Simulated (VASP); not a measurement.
Level of theory: r2SCAN meta-GGA, VASP's PBE PAW potentials (set 64) (plane waves; VASP).

The input files of a VASP run:

**POSCAR**
```
Li2S
1
    0.0000000000     2.6831132416     2.6831132416
    2.6831132416     0.0000000000     2.6831132416
    2.6831132416     2.6831132416    -0.0000000000
Li S
2 1
Direct
  0.2500000000   0.2500000000   0.2500000000
  0.7500000000   0.7500000000   0.7500000000
  0.0000000000   0.0000000000   0.0000000000
```

**KPOINTS**
```
Automatic mesh
0
Gamma
6 6 6
0 0 0
```

### INCAR
```
SYSTEM  =  Li2S
PREC  =  Accurate; ENCUT  =  600; LREAL  =  .FALSE.
LASPH  =  .TRUE.
EDIFF  =  1E-7; NELM  =  100; ALGO  =  Normal
LMIXTAU  =  .TRUE.
ISMEAR  =  0; SIGMA  =  0.05
METAGGA  =  R2SCAN
IBRION  =  2; NSW  =  40; ISIF  =  3
EDIFFG  =  -0.01; PSTRESS  =  100
LWAVE  =  .FALSE.; LCHARG  =  .FALSE.
```

POTCAR, in this order: Li_sv S (PBE.64 set). Program: vasp_std.

The run wrote:

File OUTCAR:
```
 ion  position               nearest neighbor table
   1  0.250  0.250  0.250-   3 2.32   3 2.32   3 2.32   3 2.32
   2  0.750  0.750  0.750-   3 2.32   3 2.32   3 2.32   3 2.32
   3  0.000  0.000  0.000-   2 2.32   2 2.32   2 2.32   1 2.32   2 2.32   1 2.32   1 2.32   1 2.32
  LATTYP: Found a face centered cubic cell.
 ALAT       =     5.3662264832
 Subroutine PRICEL returns:
 Original cell was already a primitive cell.
 Subroutine GETGRP returns: Found 48 space group operations
The static configuration has the point symmetry O_h .
The dynamic configuration has the point symmetry O_h .
 Subroutine INISYM returns: Found 48 space group operations
 Subroutine IBZKPT returns following result:
 Found     16 irreducible k-points:

 Following reciprocal coordinates:
            Coordinates               Weight
  0.000000  0.000000  0.000000      1.000000
  0.166667  0.000000  0.000000      8.000000
  0.333333  0.000000  0.000000      8.000000
  0.500000  0.000000  0.000000      4.000000
  0.166667  0.166667  0.000000      6.000000
  0.333333  0.166667  0.000000     24.000000
  0.500000  0.166667  0.000000     24.000000
 -0.333333  0.166667  0.000000     24.000000
 -0.166667  0.166667  0.000000     12.000000
  0.333333  0.333333  0.000000      6.000000
  0.500000  0.333333  0.000000     24.000000
 -0.333333  0.333333  0.000000     12.000000
  0.500000  0.500000  0.000000      3.000000
  0.500000  0.333333  0.166667     24.000000
 -0.333333  0.333333  0.166667     24.000000
 -0.333333  0.500000  0.166667     12.000000
   k-points           NKPTS =     16   k-points in BZ     NKDIM =     16   number of bands    NBANDS=     10
   number of dos      NEDOS =    301   number of ions     NIONS =      3
   total plane-waves  NPLWV =  27000
   dimension x,y,z NGX =    30 NGY =   30 NGZ =   30
   dimension x,y,z NGXF=    60 NGYF=   60 NGZF=   60
   ions per type =               2   1
   PREC   = accura    normal or accurate (medium, high low for compatibility)
   ISTART =      0    job   : 0-new  1-cont  2-samecut
   ICHARG =      2    charge: 1-file 2-atom 10-const
   ISPIN  =      1    spin polarized calculation?
   LNONCOLLINEAR =      F non collinear calculations
   LSORBIT =      F    spin-orbit coupling
   INIWAV =      1    electr: 0-lowe 1-rand  2-diag
   ENCUT  =  600.0 eV  44.10 Ry    6.64 a.u.   7.58  7.58  7.58*2*pi/ulx,y,z
   NELM   =    100;   NELMIN=  2; NELMDL= -5     # of ELM steps
   EDIFF  = 0.1E-06   stopping-criterion for ELM
   LREAL  =      F    real-space projection
   NLSPLINE    = F    spline interpolate recip. space projectors
   LMAXMIX     =    2 max onsite mixed and CHGCAR
   VOSKOWN=      0    Vosko Wilk Nusair interpolation
   EDIFFG = -.1E-01   stopping-criterion for IOM
   NSW    =     40    number of steps for IOM
   NBLOCK =      1;   KBLOCK =     40    inner block; outer block
   IBRION =      2    ionic relax: 0-MD 1-quasi-New 2-CG
   NFREE  =      1    steps in history (QN), initial steepest desc. (CG)
   ISIF   =      3    stress and relaxation
   ISYM   =      2    0-nonsym 1-usesym 2-fastsym
   TEIN   =    0.0    initial temperature
   TEBEG  =    0.0;   TEEND  =   0.0 temperature during run
   SMASS  =  -3.00    Nose mass-parameter (am)
   PSTRESS=  100.0 pullay stress
   NELECT =      12.0000    total number of electrons
   EFERMI =   0.00;   METHOD = LEGACY
   ISMEAR =     0;   SIGMA  =   0.05  broadening in eV -4-tet -1-fermi 0-gaus
   IALGO  =     38    algorithm
   LDIAG  =      T    sub-space diagonalisation (order eigenvalues)
   IMIX   =      4    mixing-type and parameters
     AMIX     =   0.40;   BMIX     =  1.00
     AMIX_MAG =   1.60;   BMIX_MAG =  1.00
     AMIN     =   0.10
   METAGGA = R2SCAN    functional components
   VOSKOWN =     0    Vosko Wilk Nusair interpolation
...
```

**OSZICAR**
```
       N       E                     dE             d eps       ncg     rms          rms(c)
DAV:   1     0.395024577698E+02    0.39502E+02   -0.61304E+03   320   0.135E+03
DAV:   2    -0.128971535314E+02   -0.52400E+02   -0.50759E+02   392   0.233E+02
DAV:   3    -0.190551687510E+02   -0.61580E+01   -0.61391E+01   568   0.642E+01
DAV:   4    -0.192502027941E+02   -0.19503E+00   -0.19490E+00   476   0.136E+01
DAV:   5    -0.192539410002E+02   -0.37382E-02   -0.37380E-02   508   0.151E+00    0.458E+00
DAV:   6    -0.170917210973E+02    0.21622E+01   -0.86791E-01   466   0.916E+00    0.475E+00
DAV:   7    -0.170844193591E+02    0.73017E-02   -0.43031E-01   416   0.705E+00    0.159E+00
DAV:   8    -0.181307142887E+02   -0.10463E+01   -0.53444E-01   504   0.682E+00    0.139E+00
DAV:   9    -0.171481539209E+02    0.98256E+00   -0.24664E-01   378   0.631E+00    0.705E-01
DAV:  10    -0.171170133270E+02    0.31141E-01   -0.15731E-01   490   0.394E+00    0.258E-01
DAV:  11    -0.170864494696E+02    0.30564E-01   -0.25891E-03   392   0.760E-01    0.270E-01
DAV:  12    -0.171517565794E+02   -0.65307E-01   -0.65304E-02   324   0.391E+00    0.417E-01
DAV:  13    -0.171611969553E+02   -0.94404E-02   -0.67462E-03   328   0.112E+00    0.221E-01
DAV:  14    -0.171578547910E+02    0.33422E-02   -0.33064E-03   326   0.817E-01    0.154E-01
DAV:  15    -0.171746038958E+02   -0.16749E-01   -0.62376E-03   324   0.100E+00    0.139E-01
DAV:  16    -0.171746956774E+02   -0.91782E-04   -0.30305E-04   464   0.176E-01    0.107E-01
DAV:  17    -0.171747215964E+02   -0.25919E-04   -0.54226E-06   406   0.257E-02    0.105E-01
DAV:  18    -0.171747001001E+02    0.21496E-04   -0.28276E-05   502   0.544E-02    0.783E-02
DAV:  19    -0.171746465657E+02    0.53534E-04   -0.90188E-05   550   0.942E-02    0.364E-02
DAV:  20    -0.171746221208E+02    0.24445E-04   -0.34257E-05   518   0.506E-02    0.216E-02
DAV:  21    -0.171746610622E+02   -0.38941E-04   -0.60138E-06   330   0.364E-02    0.131E-02
DAV:  22    -0.171746786972E+02   -0.17635E-04   -0.23420E-06   336   0.173E-02    0.110E-02
DAV:  23    -0.171747069056E+02   -0.28208E-04   -0.24875E-06   456   0.158E-02    0.471E-03
DAV:  24    -0.171747117071E+02   -0.48016E-05   -0.57155E-07   450   0.832E-03    0.238E-03
DAV:  25    -0.171747132848E+02   -0.15777E-05   -0.13938E-07   428   0.403E-03    0.135E-03
DAV:  26    -0.171747135101E+02   -0.22527E-06   -0.10920E-07   384   0.455E-03    0.399E-04
DAV:  27    -0.171747133349E+02    0.17517E-06   -0.16642E-08   168   0.155E-03    0.239E-04
DAV:  28    -0.171747132999E+02    0.34959E-07   -0.82276E-09   166   0.101E-03
   1 F= -.14763496E+02 E0= -.14763496E+02  d E =-.147635E+02
       N       E                     dE             d eps       ncg     rms          rms(c)
DAV:   1    -0.171704777829E+02    0.42356E-02   -0.18482E-03   324   0.356E-01    0.787E-02
DAV:   2    -0.171703343554E+02    0.14343E-03   -0.35168E-04   488   0.143E-01    0.425E-02
DAV:   3    -0.171703121094E+02    0.22246E-04   -0.57807E-05   412   0.816E-02    0.189E-02
DAV:   4    -0.171702655590E+02    0.46550E-04   -0.50219E-05   348   0.119E-01    0.143E-02
DAV:   5    -0.171699439482E+02    0.32161E-03   -0.26150E-04   332   0.261E-01    0.568E-03
DAV:   6    -0.171703110906E+02   -0.36714E-03   -0.12549E-04   324   0.167E-01    0.331E-03
DAV:   7    -0.171703097157E+02    0.13749E-05   -0.54800E-06   392   0.375E-02    0.222E-03
DAV:   8    -0.171703081852E+02    0.15306E-05   -0.33777E-07   468   0.496E-03    0.868E-04
DAV:   9    -0.171703103094E+02   -0.21243E-05   -0.32659E-08   224   0.294E-03    0.842E-04
DAV:  10    -0.171703113126E+02   -0.10032E-05   -0.14872E-08   166   0.164E-03    0.326E-04
DAV:  11    -0.171703111720E+02    0.14065E-06   -0.43871E-09   166   0.728E-04    0.167E-04
DAV:  12    -0.171703110484E+02    0.12364E-06   -0.13407E-09   166   0.363E-04    0.822E-05
DAV:  13    -0.171703109388E+02    0.10960E-06   -0.50375E-10   166   0.216E-04    0.683E-05
DAV:  14    -0.171703101645E+02    0.77429E-06   -0.23547E-10   166   0.210E-04    0.949E-05
DAV:  15    -0.171703101465E+02    0.17984E-07   -0.82655E-11   166   0.145E-04
   2 F= -.14763445E+02 E0= -.14763445E+02  d E =0.501694E-04
```

**OUTCAR**
```
------------------------ aborting loop because EDIFF is reached ----------------------------------------
  FORCE on cell =-STRESS in cart. coord.  units (eV):
  Direction    XX          YY          ZZ          XY          YZ          ZX
  --------------------------------------------------------------------------------------
  Total        2.4074765      2.4074765      2.4074765      0.0000000      0.0000000     -0.0000000
  in kB      100.0254201    100.0254201    100.0254201      0.0000000      0.0000000     -0.0000000
  external PRESSURE =       0.0254201 kB  Pullay stress =     100.0000000 kB
  volume of cell :       38.56
      direct lattice vectors                 reciprocal lattice vectors
    -0.000000000  2.681497656  2.681497656    -0.186462964  0.186462964  0.186462964
     2.681497656  0.000000000  2.681497656     0.186462964 -0.186462964  0.186462964
     2.681497656  2.681497656  0.000000000     0.186462964  0.186462964 -0.186462964
 POSITION                                       TOTAL-FORCE (eV/Angst)
 -----------------------------------------------------------------------------------
      1.34075      1.34075      1.34075        -0.000000     -0.000000     -0.000000
      4.02225      4.02225      4.02225         0.000000      0.000000      0.000000
      2.68150      2.68150      5.36300        -0.000000     -0.000000      0.000000
 -----------------------------------------------------------------------------------
    total drift:                                0.000000     -0.000000      0.000000
  FREE ENERGIE OF THE ION-ELECTRON SYSTEM (eV)
  ---------------------------------------------------
  free  energy   TOTEN  =       -17.1703101465 eV

  energy  without entropy=      -17.1703101465  energy(sigma->0) =      -17.17031015
  enthalpy is  TOTEN    =       -14.7634454415 eV   P V=        2.4068647050

 reached required accuracy - stopping structural energy minimisation
```
(Selected blocks of OUTCAR.)

CONTCAR:
```
Li2S
   1.00000000000000
    -0.0000000000000000    2.6814976561652477    2.6814976561652477
     2.6814976561652477    0.0000000000000000    2.6814976561652477
     2.6814976561652477    2.6814976561652477    0.0000000000000000
  Li              S
     2     1
Direct
     0.2500000000000000    0.2500000000000000    0.2500000000000000
     0.7500000000000000    0.7500000000000000    0.7500000000000000
     1.0000000000000000    1.0000000000000000    0.0000000000000000
```

The compound is Li2S in the antifluorite structure. This run relaxes it under an external pressure of 10 GPa. Symmetry was kept, so distortions that lower it aren't found.
